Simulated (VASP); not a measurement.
Energy against volume of TaC (rock salt). Calculation: SCAN meta-GGA, VASP's PBE PAW potentials (set 64) (plane waves; VASP). Run with 520 eV cut-off, 14×14×14 Γ-centred mesh, first-order Methfessel-Paxton smearing of 0.10 eV, potentials Ta_pv C.

```
V (Å³/atom)  E (eV/atom)
-----------  -----------
10.330         -38.88444
10.659         -38.92096
10.989         -38.93242
11.319         -38.92237
```

### Question
Fit these four points and predict the energy of the run at 11.648 Å³/atom.

### Answer
A cubic in V^(−2/3), the third-order Birch-Murnaghan form, passes through the four points with V0 = 10.99 Å³/atom and B0 = 347 GPa, and gives -38.8940 eV/atom there. The run gave -38.8940 eV/atom, +0.1 meV/atom from the fit; all five points give B0 = 347 GPa.

The compound is TaC in the rock salt structure. It was relaxed first.
